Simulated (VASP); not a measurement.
OSZICAR of a VASP run on Nb₃Sn (A15):

OSZICAR:
```
       N       E                     dE             d eps       ncg     rms          rms(c)
DAV:   1     0.195630458961E+04    0.19563E+04   -0.48998E+04  2616   0.232E+03
DAV:   2     0.228729335954E+03   -0.17276E+04   -0.16937E+04  2744   0.932E+02
DAV:   3    -0.417056670604E+02   -0.27044E+03   -0.25943E+03  3437   0.306E+02
DAV:   4    -0.750426198301E+02   -0.33337E+02   -0.32532E+02  4000   0.958E+01
DAV:   5    -0.776286737015E+02   -0.25861E+01   -0.25686E+01  4728   0.240E+01    0.244E+01
DAV:   6    -0.757425013018E+02    0.18862E+01   -0.62099E+00  3752   0.144E+01    0.972E+00
DAV:   7    -0.754957692750E+02    0.24673E+00   -0.17557E+00  4040   0.773E+00    0.268E+00
DAV:   8    -0.755045359897E+02   -0.87667E-02   -0.24095E-01  4384   0.257E+00    0.574E-01
DAV:   9    -0.755065500713E+02   -0.20141E-02   -0.29832E-02  4320   0.101E+00    0.356E-01
DAV:  10    -0.755067183695E+02   -0.16830E-03   -0.44439E-03  4040   0.355E-01    0.529E-02
DAV:  11    -0.755066351765E+02    0.83193E-04   -0.53503E-04  3608   0.151E-01    0.214E-02
DAV:  12    -0.755066363074E+02   -0.11309E-05   -0.45427E-05  4496   0.406E-02    0.675E-03
DAV:  13    -0.755066359877E+02    0.31973E-06   -0.31789E-06  2368   0.105E-02
   1 F= -.41820134E+02 E0= -.41820523E+02  d E =-.418201E+02
```

Question: Which electronic solver shows in the log?

Answer: It is blocked Davidson (ALGO = Normal, or the opening steps of other solvers). The INCAR had ALGO = Normal.

Question: Can the final energy be trusted as converged?

Answer: Self-consistency was reached. It stopped with EDIFF = 1E-6, NELM = 100, NSW = 40 and EDIFFG = -0.02 after 1 ionic step (LDA (Ceperley-Alder, Perdew-Zunger), plane waves, VASP's LDA PAW potentials (set 64)).

The compound is Nb3Sn in the A15 structure. This run is itself a relaxation under an external pressure of 45 GPa, started from a cell already close to that pressure. F and E0 in the last line therefore include the pressure–volume term: F is the enthalpy, -41.82 eV, while the electronic steps converge to the energy without that term, -75.51 eV.
